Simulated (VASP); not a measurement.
Set up this calculation in VASP 6.6.1, as the native input.

* Task: relaxation of cell and atoms
* Functional: revPBE
* Potentials or basis: VASP PAW PBE potentials, release 64 (Sc_sv)
* Cutoff: 500 eV
* k mesh: 9 × 9 × 9
* Occupations: fermi-dirac, width 0.1 eV
* Spin: no spin polarisation
* Dipole correction: no
* Further INCAR settings: ALGO = Normal; EDIFF = 1e-07; IBRION = 2; EDIFFG = -0.01; NSW = 80; ISIF = 3

The structure of Sc lies in POSCAR:

```
Sc
1.0
    0.0000000000      3.2317434665      3.2317434665
    3.2317434665      0.0000000000      3.2317434665
    3.2317434665      3.2317434665      0.0000000000
Sc
2
Direct
    0.1250000000      0.1250000000      0.1250000000
    0.8750000000      0.8750000000      0.8750000000
```

This isn't the form of Sc at room conditions, which is hcp.

One way to write it, as run:

INCAR

```
SYSTEM = Sc
ALGO     = Normal         ! electronic algorithm
EDIFF    = 1E-7           ! SCF threshold, eV
EDIFFG   = -0.01          ! ionic threshold
ENCUT    = 500            ! plane-wave cutoff, eV
GGA      = RE             ! functional
GGA_COMPAT= .FALSE.      
IBRION   = 2              ! ionic algorithm
ISIF     = 3              ! what is computed and relaxed
ISMEAR   = -1             ! smearing method
LASPH    = .TRUE.         ! aspherical terms in the spheres
LCHARG   = .FALSE.        ! write CHGCAR
LREAL    = .FALSE.        ! projectors in reciprocal space
LWAVE    = .FALSE.        ! write WAVECAR
NELM     = 120            ! most SCF steps
NELMIN   = 4            
NSW      = 80             ! ionic steps
PREC     = Accurate       ! precision mode
SIGMA    = 0.1            ! smearing width, eV
```

KPOINTS

```
k-points
0
G
  9 9 9
  0 0 0
```

Potentials or basis: VASP PAW PBE potentials, release 64 (Sc_sv).

Run with:

```sh
$ cat potpaw_PBE.64/Sc_sv/POTCAR > POTCAR
$ mpirun -np 1 vasp_std > vasp.out
```

It gave:

* Relaxed volume: 38.90 Å³/atom
* Relaxed cell: a = 4.792 Å, b = 4.792 Å, c = 4.792 Å, α = 60.00°, β = 60.00°, γ = 60.00°
* Space group after relaxing (to 0.1 Å): Fd-3m (No. 227)
* Energy gained by relaxing: 18.3 meV/atom
* Ionic steps: 4
* Pressure after relaxing: 0.0 GPa
* Band gap on the k mesh: zero (bands 11 and 12 overlap by 0.63 eV)

Caveat: the volume moved by over 15 % at a fixed basis, so the end points are rough; the highest band is partly filled, so the run has too few bands; the PAW data sets were made with another functional, which shifts forces and pressure a little.

It took 3 min on 1 thread of Intel(R) Xeon(R) Processor (Emerald Rapids) (shared host), peak memory 0.22 GiB.
